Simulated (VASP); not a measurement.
A VASP calculation is set up with these files.

KPOINTS:
```
Automatic mesh
0
Gamma
6 6 6
0 0 0
```

INCAR:
```
SYSTEM = PbTe
PREC = Accurate
ENCUT = 400
EDIFF = 1E-6
NELM = 100
ALGO = Normal
LREAL = .FALSE.
LASPH = .TRUE.
ISMEAR = 0
SIGMA = 0.05
GGA = PE
LMAXMIX = 4
LWAVE = .FALSE.
LCHARG = .FALSE.
ISIF = 2
IBRION = 2
NSW = 2
EDIFFG = -0.01
```

### POSCAR
```
PbTe
1
    0.0000000000     3.2300000000     3.2300000000
    3.2300000000     0.0000000000     3.2300000000
    3.2300000000     3.2300000000     0.0000000000
Te Pb
1 1
Direct
  0.4891640867   0.5108359133   0.5263157895
  0.0000000000   0.0000000000   0.0000000000
```

POTCAR, in this order: Te Pb_d (PBE.64 set). Program: vasp_std.

The run wrote:

### standard output
```
 POSCAR found type information on POSCAR TePb
 POSCAR found :  2 types and       2 ions
 Reading from existing POTCAR
 Reading from existing POTCAR
 LDA part: xc-table for (Slater+PW92), standard interpolation
 POSCAR, INCAR and KPOINTS ok, starting setup
 WAVECAR not read
 entering main loop
       N       E                     dE             d eps       ncg     rms          rms(c)
DAV:   1     0.140244516663E+03    0.14024E+03   -0.80322E+03  1904   0.114E+03
DAV:   2     0.261850438234E+01   -0.13763E+03   -0.13486E+03  2024   0.308E+02
DAV:   3    -0.736485767189E+01   -0.99834E+01   -0.98793E+01  2534   0.913E+01
DAV:   4    -0.760495135332E+01   -0.24009E+00   -0.24002E+00  2300   0.176E+01
DAV:   5    -0.761306801876E+01   -0.81167E-02   -0.81166E-02  2506   0.273E+00    0.344E+00
DAV:   6    -0.749743454341E+01    0.11563E+00   -0.27643E-01  2532   0.429E+00    0.216E+00
DAV:   7    -0.749444433044E+01    0.29902E-02   -0.88131E-02  2448   0.171E+00    0.936E-01
DAV:   8    -0.749600027607E+01   -0.15559E-02   -0.95092E-03  2168   0.113E+00    0.158E-01
DAV:   9    -0.749603540956E+01   -0.35133E-04   -0.90370E-04  2858   0.349E-01    0.547E-02
DAV:  10    -0.749607843362E+01   -0.43024E-04   -0.11526E-04  1940   0.846E-02    0.217E-02
DAV:  11    -0.749608691597E+01   -0.84823E-05   -0.28047E-05  2198   0.452E-02    0.122E-02
DAV:  12    -0.749608687374E+01    0.42227E-07   -0.16490E-06  1970   0.115E-02
   1 F= -.74960869E+01 E0= -.74960869E+01  d E =-.749609E+01
 bond charge predicted
       N       E                     dE             d eps       ncg     rms          rms(c)
DAV:   1    -0.749667072434E+01   -0.58381E-03   -0.17189E-01  2216   0.267E+00    0.431E-02
DAV:   2    -0.749694338151E+01   -0.27266E-03   -0.28450E-03  2694   0.563E-01    0.148E-02
DAV:   3    -0.749694401195E+01   -0.63044E-06   -0.22589E-05  2558   0.478E-02    0.967E-03
DAV:   4    -0.749694417421E+01   -0.16226E-06   -0.46816E-06  2026   0.294E-02
   2 F= -.74969442E+01 E0= -.74969442E+01  d E =-.857300E-03
 ZBRENT: can't locate minimum, use default step
 trial-energy change:   -0.000857  1 .order   -0.000855   -0.000914   -0.000795
```

OUTCAR:
```
------------------------ aborting loop because EDIFF is reached ----------------------------------------
  FORCE on cell =-STRESS in cart. coord.  units (eV):
  Direction    XX          YY          ZZ          XY          YZ          ZX
  --------------------------------------------------------------------------------------
  Total        1.0897649      0.9194951      0.8830477      0.0147952      0.0000000      0.0000000
  in kB       25.9063277     21.8586046     20.9921620      0.3517166      0.0000000      0.0000000
  external PRESSURE =      22.9190314 kB  Pullay stress =       0.0000000 kB
  volume of cell :       67.40
      direct lattice vectors                 reciprocal lattice vectors
     0.000000000  3.230000000  3.230000000    -0.154798762  0.154798762  0.154798762
     3.230000000  0.000000000  3.230000000     0.154798762 -0.154798762  0.154798762
     3.230000000  3.230000000  0.000000000     0.154798762  0.154798762 -0.154798762
  FREE ENERGIE OF THE ION-ELECTRON SYSTEM (eV)
  ---------------------------------------------------
  free  energy   TOTEN  =        -7.4969441742 eV

  energy  without entropy=       -7.4969441742  energy(sigma->0) =       -7.49694417
```
(Selected blocks of OUTCAR.)

**Question.** Read input and log: which fault does this run have?
A) LEPSILON was set for a metal
B) EDIFF is too loose for the force threshold
C) NSW is too small for the relaxation to finish
D) the tetrahedron method needs a mesh, and KPOINTS holds a single point

**Answer.** C, NSW is too small for the relaxation to finish. Convergence was not reached. Against the sound run, the energy per atom (σ→0) goes up by 0.002 eV/atom; the pressure rises by 0.18 GPa; the band gap goes up by 0.04 eV.

To mend it, set NSW = 40.

The mended run (PBE GGA, plane waves, VASP's PBE PAW potentials (set 64)) converges, and its OSZICAR ends with
```
   5 F= -.75012466E+01 E0= -.75012466E+01  d E =-.515974E-02
```

The compound is PbTe in the rock salt structure. In the starting cell atoms are displaced from their ideal sites.
